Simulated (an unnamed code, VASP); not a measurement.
## Al2Se3 (alpha-Al2Se3 ferroelectric layer monolayer) in two plane-wave programs

Wanted: the spread between two codes on one cell, functional and k mesh. The structure shown is the start of the unnamed-code relaxation below; VASP solves that cell, so the two are compared at the walk's first step.

Calculated with the unnamed code; plane waves, with VASP 6.6.1 beside it; PBE with D3(BJ).

## (1) Set-up

The cell holds 5 atoms: 3 Se and 2 Al. Its edges and angles: a = 3.790 Å, b = 3.790 Å, c = 44.212 Å, α = 90.0°, β = 90.0°, γ = 120.0°. Vacuum lies along c.

## (2) the unnamed code: relaxation, PBE with D3(BJ)

The unnamed code runs on its default PAW (the set named soft_2) files.

The two programs are compared at the cell with which this relaxation starts, whose forces are those of its first step.

Input file input.yaml:

```yaml
crystal:
  lattice:
    - [3.79, 0.0, 0.0]
    - [-1.895, 3.2822362803, 0.0]
    - [0.0, 0.0, 44.2121184616]
  atoms:
    - { symbol: Se, position: [0.0, 0.0, 0.4252227818] }
    - { symbol: Al, position: [0.3333333333, 0.6666666667, 0.453947641] }
    - { symbol: Se, position: [0.3333333333, 0.6666666667, 0.5084575826] }
    - { symbol: Al, position: [0.6666666667, 0.3333333333, 0.5465044269] }
    - { symbol: Se, position: [0.0, 0.0, 0.5747772182] }
  periodic: [true, true, false]
kpoints:
  mp_grid: { grid: [12, 12, 1] }
hamiltonian:
  xc: pbe
  dispersion: d3bj
scf:
  occupations: { method: fermi_dirac, width: 0.05 }
  convergence: { dr2_threshold: 1.0e-09 }
relax:
  f_tol: 0.004
  max_steps: 90
  cell: {}
output:
  write_potential: true
  write_density: true
  volumetric_format: npy
```

Launch:

```console
> dft run input.yaml --threads 2 --pin off --max-ram 3072MiB --backend cpu --events-out ev --progress --plain --runs-dir out
```

Numbers of over 12 decimals in the logs are rounded to 6 here.

What it wrote:

```text
Warning: relax.cell: scf.convergence.dr2_threshold = 1e-9 eV is looser than the 1.81184051026e-10 eV advised for a relaxation that steers and ends on the stress (1e-10 eV for each atom of the cell: 5, times the square of relax.cell.stress_2d_tol = 0.05 N/m over 16.6 Å (the atoms' height at the walk's start and 5 Å past either face), 3.010e-2 GPa, over a crystal's default 0.05). What an SCF threshold leaves in a stress goes as its square root, and in the free energy as the threshold itself, and one threshold admits the most on a small cell: [figures from the program's tests cut] Set scf.convergence.dr2_threshold to 1.81184051026e-10 eV or tighter. [rest of the remark cut]
Engine: dft, x86_64-unknown-linux-gnu
Pseudopotentials: kind: paw
Pseudopotential: Se, paw, valence charge 16, recommended cutoff 420 eV (normal), Se.paw
Pseudopotential: Al, paw, valence charge 3, recommended cutoff 420 eV (normal), Al.paw
Functional definition: PBE
  parameter kappa = 0.804
  parameter beta = 0.066725
  exchange = pbe_x(kappa = kappa, mu = beta*pi^2/3)
  correlation = pbe_c(beta = beta)
Crystal: 5 atoms, lattice volume = 549.984 Å³
Basis set: ecut = 420 eV, 10755 PW (Γ), exchange–correlation on 54×54×600 points (8 copies of the dense FFT grid, shifted against one another)
Bands: 33, of which v1, the nominal top of the filled ones, is band 27 counted from 1 (26 counted from 0)
Symmetry: 6 space group operations
Space group: P3m1 (ITA 156), of the structure as read, at distance tolerance 8.2e-5 Å
k-points: 19 of 144 (time reversal used)
Non-local potential: Se, projectors of the file, l = 0: 2, l = 1: 2, l = 2: 3, l = 3: 1
Non-local potential: Al, projectors of the file, l = 0: 2, l = 1: 2, l = 2: 1
PAW form: soft (Blöchl's): semilocal exchange-correlation on the pseudo side does not see the compensation charge
PAW one-centre angular grid: Se, 590 points (default); XC on 64 Gauss nodes
PAW one-centre angular grid: Al, 110 points (default); XC on 64 Gauss nodes
Initial density: superposition of atomic densities (neutral atoms: chi_scale 0, normalization atom), corrected by the library's trained network
Initial wavefunctions: pseudopotential atomic-orbital guess
Functional: x = pbe(κ = 0.804, μ = 0.219515), c = pbe(β = 0.066725)
SCF iter   1: F=—  HF=-17487.480312 eV  |F-HF|=—  |Δ(HF+E_count)|=         —  Δρ=1.43e-3  dr2=3.06e-1  ethr=1.77e-3  ⟨swp⟩=13.7  Hψ=3976  notcnv=0
preconditioner: auto → Resta (q_TF=auto, 1.853 Å⁻¹)  ε∞=1.7  [insulator: Δε(μ)=1.759 eV  Ē_g=9.312 eV  σ=0.050 eV  W_gap=1.00  n_scr=26 (ndim 8)  ℏωp=7.8 eV  f_vac=0.765  D(μ)=0.00/eV (n_scr^D=0)  ε∞_Penn≈1.7  vacuum switching on, ρ_ref=6.3e-3 e/Å³]
SCF iter   2: F=—  HF=-17487.572638 eV  |F-HF|=—  |Δ(HF+E_count)|=   9.23e-2  Δρ=3.62e-3  dr2=1.50e0  ethr=5.67e-4  ⟨swp⟩=4.2  Hψ=1183  notcnv=0  defer=25  recentre
SCF iter   3: F=—  HF=-17487.447219 eV  |F-HF|=—  |Δ(HF+E_count)|=   1.25e-1  Δρ=3.93e-4  dr2=8.59e-3  ethr=5.67e-4  ⟨swp⟩=3.9  Hψ=1148  notcnv=0  defer=15
SCF iter   4: F=—  HF=-17487.445526 eV  |F-HF|=—  |Δ(HF+E_count)|=   1.69e-3  Δρ=2.31e-4  dr2=1.13e-3  ethr=1.59e-5  ⟨swp⟩=2.8  Hψ=1098  notcnv=0  defer=20
SCF iter   5: F=—  HF=-17487.445614 eV  |F-HF|=—  |Δ(HF+E_count)|=   8.82e-5  Δρ=8.94e-5  dr2=3.00e-4  ethr=2.09e-6  ⟨swp⟩=2.2  Hψ=832  notcnv=0  defer=20
SCF iter   6: F=—  HF=-17487.445604 eV  |F-HF|=—  |Δ(HF+E_count)|=   1.02e-5  Δρ=3.55e-5  dr2=2.92e-5  ethr=5.56e-7  ⟨swp⟩=2.0  Hψ=820  notcnv=0  defer=20
SCF iter   7: F=—  HF=-17487.445650 eV  |F-HF|=—  |Δ(HF+E_count)|=   4.67e-5  Δρ=1.29e-5  dr2=2.17e-6  ethr=5.41e-8  ⟨swp⟩=2.8  Hψ=908  notcnv=0  defer=20
SCF iter   8: F=—  HF=-17487.445635 eV  |F-HF|=—  |Δ(HF+E_count)|=   1.58e-5  Δρ=4.91e-6  dr2=1.37e-7  ethr=4.02e-9  ⟨swp⟩=2.8  Hψ=905  notcnv=0  defer=20
SCF iter   9: F=—  HF=-17487.445635 eV  |F-HF|=—  |Δ(HF+E_count)|=   2.84e-7  Δρ=1.12e-6  dr2=2.60e-8  ethr=2.53e-10  ⟨swp⟩=2.9  Hψ=967  notcnv=0  defer=20
SCF iter  10: F=—  HF=-17487.445635 eV  |F-HF|=—  |Δ(HF+E_count)|=   1.28e-9  Δρ=3.93e-7  dr2=1.48e-9  ethr=4.81e-11  ⟨swp⟩=3.0  Hψ=938  notcnv=0  defer=20
SCF iter  11: F=-17487.445635 eV  HF=-17487.445635 eV  |F-HF|=2.23e-9  |Δ(HF+E_count)|=   6.82e-9  Δρ=1.27e-7  dr2=1.05e-10  ethr=1.85e-12  ⟨swp⟩=10.6  Hψ=3887  notcnv=0
SCF 1 converged in 11 iterations: F = -17487.445635 eV  dr2 = 1.05e-10
[...]
SCF iter   5: F=—  HF=-17487.656357 eV  |F-HF|=—  |Δ(HF+E_count)|=   1.71e-6  Δρ=1.07e-5  dr2=9.68e-7  ethr=2.96e-8  ⟨swp⟩=2.9  Hψ=972  notcnv=0
SCF iter   6: F=—  HF=-17487.656341 eV  |F-HF|=—  |Δ(HF+E_count)|=   1.59e-5  Δρ=3.86e-6  dr2=1.64e-7  ethr=1.79e-9  ⟨swp⟩=3.0  Hψ=954  notcnv=0
SCF iter   7: F=—  HF=-17487.656341 eV  |F-HF|=—  |Δ(HF+E_count)|=   2.78e-8  Δρ=9.53e-7  dr2=5.35e-9  ethr=3.04e-10  ⟨swp⟩=3.1  Hψ=942  notcnv=0
SCF iter   8: F=-17487.656341 eV  HF=-17487.656341 eV  |F-HF|=1.18e-9  |Δ(HF+E_count)|=   6.30e-9  Δρ=3.41e-7  dr2=9.07e-10  ethr=1.85e-12  ⟨swp⟩=11.9  Hψ=4532  notcnv=0
SCF 4 converged in 8 iterations: F = -17487.656341 eV  dr2 = 9.07e-10
relax step   4: F+E_penalty+E_count = -17487.65634121 eV  Δ(F+E_penalty+E_count) = -1.211e-3 eV  max|allowed force component| = 1.590e-2 eV/Å  Δτ_max = 0.0079 Å  P = -0.012 N/m  Ω = 536.441 Å³  energy of the carried Pulay correction = +3.702e-4 eV  fix = [c, alpha, beta]  reactions: c -0.000 N/m  (8 SCF iters, accepted)
[...]
relax step   5: F+E_penalty+E_count = -17487.65639253 eV  Δ(F+E_penalty+E_count) = -5.132e-5 eV  max|allowed force component| = 2.655e-3 eV/Å  Δτ_max = 0.0031 Å  P = -0.009 N/m  Ω = 536.254 Å³  energy of the carried Pulay correction = +3.754e-4 eV  fix = [c, alpha, beta]  reactions: c -0.000 N/m  (7 SCF iters, accepted)
[...]
relax step   6: F+E_penalty+E_count = -17487.65604609 eV  Δ(F+E_penalty+E_count) = +3.464e-4 eV  max|allowed force component| = 2.662e-3 eV/Å  Δτ_max = 0.0000 Å  P = -0.012 N/m  Ω = 536.254 Å³  fix = [c, alpha, beta]  reactions: c -0.000 N/m  stress off target by 1.22e-2 N/m on what of the cell is left free  SCF on the basis re-selected at this cell (its energy is not comparable with the rows above)  (5 SCF iters)
basis re-selected at this cell: Δ(F+E_penalty+E_count) = +3.464e-4 eV, ΔP = -0.003 N/m vs the last step (what re-selecting the basis moved, of the pressure what is left beyond the Pulay correction that the steps carried, after the strain that the cell walked since its last selection, with what the two solves' SCF thresholds leave and, on support functions, any second-order correction that the steps lacked; it is no m [...]
SCF converged after 5 iterations
Free energy (F): -17487.656046 eV
Harris-Foulkes:  -17487.656046 eV  (|F-HF|=1.93e-9)
Internal energy: -17487.656046 eV  (E = F + TS)
E sigma→0 (E₀):  -17487.656046 eV
Entropy (-TS):   -0.000000 eV (-0.000 meV/atom)
Fermi energy:    -4.686951 eV
--- Per-component energies (eV) ---
  E_band       = -1836.954906
  E_kinetic    = 404.666287
  E_local      = -184751.443586  (includes V_loc(G=0)·N_el)
  E_nonlocal   = -1768.833113
  E_hartree    = 91990.638831
  E_xc         = -393.634003
  E_vxc        = -354.504407  (∫ρ·V_xc dr)
  E_paw        = -6667.217495  (= ΣΔE_a)
  E_vpaw       = 651.885084  (= ΣTr[D̂ρ^β])
  E_aug_tail   = -0.001780  (compensation charges beyond the density's cutoff)
  E_ewald      = 83699.491053
  E_disp       = -1.322240  (pairwise vdW)
  E_smearing   = -0.000000  (= −TS)
  E_closure    = -0.000000  (closes the sum)
  Σ components = -17487.656046   (vs F -17487.656046, Δ=0.00e0)
--- Forces (eV/Å), atoms counted from 1 ---
  atom   1  Se     0.00000000     0.00000000     0.00044864
  atom   2  Al     0.00000000    -0.00000000    -0.00266299
  atom   3  Se     0.00000000     0.00000000     0.00129254
  atom   4  Al     0.00000000     0.00000000     0.00141777
  atom   5  Se     0.00000000    -0.00000000    -0.00050330
  max |Σ_I F_I| component: 7.34e-6 eV/Å
--- 2D stress c σ (N/m, compression-positive) ---
       -0.012230       0.000000      -0.000000
        0.000000      -0.012230       0.000000
       -0.000000       0.000000      -0.000000
  P = ½ c Tr σ = -0.0122 N/m
--- Band table (eV; the first three rows and the last of 19) ---
  k-point 0: bands = [... 23 lower, -6.0080, -6.0080, -5.5740, -5.5740, -3.6866, -2.3992, -1.5063, -1.2797, ... 2 higher]
  k-point 1: bands = [... 23 lower, -6.3852, -6.2054, -5.9155, -5.5276, -3.2695, -2.0409, -1.5498, -1.0688, ... 2 higher]
  k-point 2: bands = [... 23 lower, -6.7670, -6.5773, -6.3545, -5.5506, -2.8107, -2.0628, -1.5809, -0.8438, ... 2 higher]
  k-point 18: bands = [... 23 lower, -8.3653, -8.1979, -7.5304, -5.9594, -3.4106, -2.3187, -0.7860, -0.7524, ... 2 higher]
  the weakly bound empty levels are not read free of the cell's end (no_gap_told)
--- Relaxed structure (5 steps of the walk, 5 accepted, 1 SCFs on fresh bases) ---
  F+E_penalty+E_count = -17487.65604609 eV   max|allowed force component| = 2.662e-3 eV/Å   (the final SCF, on the basis selected at the relaxed cell)
  cell:  # Å, volume = 536.2539 Å³
    - [3.742392, -3.5237123411132e-18, 0]
    - [-1.871196, 3.241006, 0]
    - [0, 0, 44.2121184616]
  atoms:
    - { symbol: Se, position: [-1.4802973661453342e-17, -3.3306690739077814e-17, 0.429973] }
    - { symbol: Al, position: [0.333333, 0.666667, 0.455801] }
    - { symbol: Se, position: [0.333333, 0.666667, 0.508088] }
    - { symbol: Al, position: [0.666667, 0.333333, 0.543603] }
    - { symbol: Se, position: [-1.4802973661453342e-17, -3.3306690739077814e-17, 0.571445] }
```

The job ended after 56 s (2 threads of Intel Xeon 6975P-C (Granite Rapids), shared host; peak memory 0.81 GiB).

In the SCF lines HF is the Harris–Foulkes energy and dr2 the Hartree energy of the density residual, in eV; the loop may stop once dr2 is under the threshold and the program's other checks hold. Hψ counts applications of the Hamiltonian.

## (3) VASP: single point, PBE with D3(BJ), start cell

The same cell, functional, mesh and smearing now go to VASP, with its own data sets.

Lines of VASP's logs that name or quote its potential files are left out.

Input file INCAR:

```
SYSTEM = Al2Se3
PREC = Accurate
ENCUT = 400
EDIFF = 1E-06
NELM = 120
ISMEAR = -1
SIGMA = 0.05
LREAL = .FALSE.
ALGO = Normal
GGA = PE
IVDW = 12
NBANDS = 18
LORBIT = 11
LWAVE = .FALSE.
LCHARG = .FALSE.
ISIF = 2
LDIPOL = .TRUE.
IDIPOL = 3
DIPOL = 0.5 0.5 0.502
LVHAR = .TRUE.
LASPH = .TRUE.
GGA_COMPAT = .FALSE.
EFERMI = MIDGAP
NELMDL = -8
KPAR = 2
```

Input file POSCAR:

```
Al2Se3
1.0
    3.7900000000      0.0000000000      0.0000000000
   -1.8950000000      3.2822360000      0.0000000000
    0.0000000000      0.0000000000     44.2121180000
Se Al
3 2
Direct
    0.0000000000      0.0000000000      0.4252227862
    0.3333334349      0.6666668698      0.5084575907
    0.0000000000      0.0000000000      0.5747772138
    0.3333334349      0.6666668698      0.4539476485
    0.6666667174      0.3333334349      0.5465044222
```

Input file KPOINTS:

```
Automatic mesh
0
Gamma
12 12 1
0 0 0
```

The projector-augmented-wave data sets are Se and Al (PBE family, release 64).

Launch:

```console
> mpirun -np 2 vasp_std
```

What it wrote:

```text
[banner, memory and clock lines left out]
running    2 mpi-ranks, on    1 nodes
 distrk:  each k-point on    1 cores,    2 groups
 distr:  one band on    1 cores,    1 groups

 POSCAR found type information on POSCAR SeAl
 POSCAR found :  2 types and       5 ions
 LDA part: xc-table for (Slater+PW92), standard interpolation
 POSCAR, INCAR and KPOINTS ok, starting setup
 FFT: planning ... GRIDC
 FFT: planning ... GRID_SOFT
 FFT: planning ... GRID
 WAVECAR not read
 entering main loop
       N       E                     dE             d eps       ncg     rms          rms(c)
DAV:   1     0.163008500744E+03    0.16301E+03   -0.60991E+03   700   0.718E+02
DAV:   2     0.291804038669E+01   -0.16009E+03   -0.15220E+03  1076   0.145E+02
DAV:   3    -0.217674195250E+02   -0.24685E+02   -0.24564E+02   812   0.680E+01
DAV:   4    -0.225369367063E+02   -0.76952E+00   -0.76848E+00   980   0.151E+01
DAV:   5    -0.225511267226E+02   -0.14190E-01   -0.14183E-01   934   0.184E+00
DAV:   6    -0.225516726008E+02   -0.54588E-03   -0.54581E-03  1046   0.371E-01
DAV:   7    -0.225516956306E+02   -0.23030E-04   -0.23029E-04  1022   0.661E-02
DAV:   8    -0.225516961425E+02   -0.51195E-06   -0.51194E-06   952   0.837E-03    0.580E+00
DAV:   9    -0.220190561903E+02    0.53264E+00   -0.10379E+00   956   0.615E+00    0.380E+00
DAV:  10    -0.219753574352E+02    0.43699E-01   -0.89944E-01   952   0.433E+00    0.101E+00
DAV:  11    -0.219617658446E+02    0.13592E-01   -0.10625E-01   918   0.162E+00    0.411E-01
DAV:  12    -0.219610211713E+02    0.74467E-03   -0.21122E-02   976   0.851E-01    0.147E-01
DAV:  13    -0.219609497995E+02    0.71372E-04   -0.35041E-03   978   0.326E-01    0.891E-02
DAV:  14    -0.219608559995E+02    0.93800E-04   -0.80386E-04   966   0.164E-01    0.297E-02
[...]
DAV:  18    -0.219611461208E+02   -0.10384E-03   -0.10722E-05   850   0.137E-02    0.361E-03
DAV:  19    -0.219612181149E+02   -0.71994E-04   -0.95493E-06   882   0.105E-02    0.233E-03
DAV:  20    -0.219612472463E+02   -0.29131E-04   -0.81936E-07   752   0.374E-03    0.128E-03
DAV:  21    -0.219612644368E+02   -0.17191E-04   -0.61676E-07   750   0.297E-03    0.780E-04
DAV:  22    -0.219612826490E+02   -0.18212E-04   -0.25899E-07   734   0.166E-03    0.451E-04
DAV:  23    -0.219612888242E+02   -0.61752E-05   -0.68069E-08   734   0.871E-04    0.317E-04
DAV:  24    -0.219612951286E+02   -0.63044E-05   -0.12781E-07   690   0.105E-03    0.306E-04
DAV:  25    -0.219612959509E+02   -0.82229E-06   -0.88386E-09   690   0.402E-04
   1 F= -.23201604E+02 E0= -.23201604E+02  d E =-.128377E-07
```

From OUTCAR (step 3):

```text
ion  position               nearest neighbor table
   1  0.000  0.000  0.425-   4 2.53   4 2.53   4 2.53
   2  0.333  0.667  0.508-   4 2.41   5 2.76   5 2.76   5 2.76
   3  0.000  0.000  0.575-   5 2.52   5 2.52   5 2.52
   4  0.333  0.667  0.454-   2 2.41   1 2.53   1 2.53   1 2.53
   5  0.667  0.333  0.547-   3 2.52   3 2.52   3 2.52   2 2.76   2 2.76   2 2.76

  LATTYP: Found a hexagonal cell.
 ALAT       =     3.7900000000
 C/A-ratio  =    11.6654664908

 Subroutine GETGRP returns: Found  6 space group operations
 (whereof  6 operations were pure point group operations)

The static configuration has the point symmetry C_3v.

 Found     19 irreducible k-points:

   k-points           NKPTS =     19   k-points in BZ     NKDIM =     19   number of bands    NBANDS=     18

   dimension x,y,z NGX =    28 NGY =   28 NGZ =  288
   dimension x,y,z NGXF=    56 NGYF=   56 NGZF=  576

   ENCUT  =  400.0 eV  29.40 Ry    5.42 a.u.   6.18  6.18 72.10*2*pi/ulx,y,z

   NELECT =      24.0000    total number of electrons

 k-points in reciprocal lattice and weights: Automatic mesh
   0.00000000  0.00000000  0.00000000       0.007
   0.08333333  0.00000000  0.00000000       0.042
   0.16666667  0.00000000  0.00000000       0.042
   0.25000000  0.00000000  0.00000000       0.042
   0.33333333  0.00000000  0.00000000       0.042
   0.41666667  0.00000000  0.00000000       0.042
   0.50000000  0.00000000  0.00000000       0.021
   0.08333333  0.08333333  0.00000000       0.042
   0.16666667  0.08333333  0.00000000       0.083
[...]
0.33333333  0.25000000  0.00000000       0.083
   0.33333333  0.33333333  0.00000000       0.014

 dipolmoment           0.000000      0.000000      0.096477 electrons x Angstroem

 average (electrostatic) potential at core
       1 -61.9791       2 -60.9929       3 -60.6329       4 -84.7943       5 -84.0100

 E-fermi :  -2.7129

 k-point     1 :       0.0000    0.0000    0.0000
  band No.  band energies     occupation
    ...
      8      -4.8781      2.00000
      9      -3.9142      2.00000
     10      -3.9142      2.00000
     11      -3.6124      2.00000
     12      -3.6124      2.00000
     13      -1.9020      0.00000
     14      -0.6956      0.00000
     15       0.3322      0.00000
     16       0.8505      0.00000
     17       1.1110      0.00000
    ...

 k-point     2 :       0.0833    0.0000    0.0000
  band No.  band energies     occupation
    ...
      8      -4.8948      2.00000
      9      -4.4398      2.00000
     10      -4.1168      2.00000
     11      -3.8990      2.00000
     12      -3.5573      2.00000
     13      -1.5455      0.00000
     14      -0.3133      0.00000
     15       0.4541      0.00000
     16       0.8777      0.00000
     17       1.1078      0.00000
    ...

 k-point     3 :       0.1667    0.0000    0.0000
  band No.  band energies     occupation
    ...
      8      -5.4111      2.00000
      9      -4.9210      2.00000
     10      -4.4769      2.00000
     11      -4.4182      2.00000
     12      -3.5801      2.00000
     13      -1.0930      0.00000
     14      -0.2729      0.00000
     15       0.2956      0.00000
     16       1.1576      0.00000
     17       1.3549      0.00000
    ...

 Edisp (eV)   -1.24031

  Total      -2.51455    -2.51455    -5.70448    -0.00000    -0.00000     0.00000
  in kB      -7.32523    -7.32523   -16.61791    -0.00000    -0.00000     0.00000
  external pressure =      -10.42 kB  Pullay stress =        0.00 kB

  energy-cutoff  :      400.00
  volume of cell :      549.98
      direct lattice vectors                 reciprocal lattice vectors
     3.790000000  0.000000000  0.000000000     0.263852243  0.152335176  0.000000000
    -1.895000000  3.282236000  0.000000000     0.000000000  0.304670353  0.000000000
     0.000000000  0.000000000 44.212118000     0.000000000  0.000000000  0.022618233

 POSITION                                       TOTAL-FORCE (eV/Angst)
 -----------------------------------------------------------------------------------
      0.00000      0.00000     18.80000        -0.000000      0.000000      1.129814
      0.00000      2.18816     22.47999         0.000000     -0.000000     -0.187423
      0.00000      0.00000     25.41212        -0.000000      0.000000     -0.468089
      0.00000      2.18816     20.06999        -0.000000     -0.000000     -0.158537
      1.89500      1.09408     24.16212        -0.000000      0.000000     -0.315764
 -----------------------------------------------------------------------------------
    total drift:                               -0.000000     -0.000252      0.000103

  FREE ENERGIE OF THE ION-ELECTRON SYSTEM (eV)
  ---------------------------------------------------
  free  energy   TOTEN  =       -23.2016044666 eV

  energy  without entropy=      -23.2016044538  energy(sigma->0) =      -23.20160446

 vacuum level on the upper side and lower side of the slab         2.644         1.241

 total charge
# of ion       s       p       d       tot
------------------------------------------
    1        1.463   2.368   0.024   3.855
    2        1.453   2.391   0.024   3.868
    3        1.462   2.380   0.025   3.868
    4        0.390   0.316   0.000   0.706
    5        0.361   0.299   0.000   0.660
--------------------------------------------------
tot          5.129   7.753   0.073  12.956

[... 3 further parts left out ...]
```

## (4) Comparison

Known differences besides the potentials themselves: the unnamed code cuts the interaction across the vacuum, VASP repeats the sheet with a dipole correction (LDIPOL); the data sets hold 54 valence electrons in the unnamed code (on its default PAW (the set named soft_2) files) and 24 in VASP; the cutoff is 420 eV in the unnamed code and 400 eV in VASP. Total energies have different zeros and are not compared.

Forces (eV/Å; atoms numbered as in POSCAR):

```tsv
atom	unnamed code x, y, z	VASP x, y, z
Se1	0.000, 0.000, 1.137	0.000, 0.000, 1.130
Se2	0.000, 0.000, -0.191	0.000, 0.000, -0.187
Se3	0.000, 0.000, -0.477	0.000, 0.000, -0.468
Al4	0.000, 0.000, -0.156	0.000, 0.000, -0.159
Al5	0.000, 0.000, -0.312	0.000, 0.000, -0.316
```

The forces differ by 3.2 meV/Å r.m.s., which is 1.0 % of the r.m.s. force of 0.332 eV/Å (both taken over all components). Where the cell holds vacuum, a pressure given here is an average over it and none of the material.

## (5) What came out

| Item | Value |
| --- | --- |
| r.m.s. force difference (single point, PBE with D3(BJ), start cell) | 0.98 % of the r.m.s. force |

**Reading.** The r.m.s. force difference is 0.98 % of the r.m.s. force (single point, PBE with D3(BJ), start cell), within the 3 % picked in this series as the mark of a large difference. The data sets hold unlike numbers of valence electrons (54 in the unnamed code and 24 in VASP), so part of the differences may come from the potentials. Such differences can come from data sets, numerical settings and the points named under the comparisons, not from the functional's error against experiment.

[Lines on the potential files, build, host, timing and source positions are cut from VASP's logs without a mark.]

[Logs are printed without paths, hosts, clocks, repeated set-up lines and the standing remarks that a program may print on its own settings, such as how far it seeks lower states.]

[Hosts, paths, dates, database ids (printed as entryN), source tags and the programs' standing remarks are cut or masked in the printed files.]

[VASP runs that did not converge can be left out without a line of their own.]
